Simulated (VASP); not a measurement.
Energy against volume of KCl (rock salt). Level of theory: RPBE GGA, VASP's PBE PAW potentials (set 64) (plane waves; VASP).

| V (Å³/atom) | E (eV/atom) |
|---|---|
| 33.464 | -3.25119 |
| 34.532 | -3.25602 |
| 35.600 | -3.25777 |
| 36.668 | -3.25688 |
| 37.736 | -3.25376 |

Q: Fit a third-order Birch-Murnaghan equation of state.

A: 
```json
{
 "volume_per_atom": "35.75 Å³/atom",
 "bulk_modulus": "12.9 GPa",
 "pressure_derivative_of_the_bulk_modulus": "4.44",
 "lattice_constant_a": "0.6588 nm"
}
```

The compound is KCl in the rock salt structure.
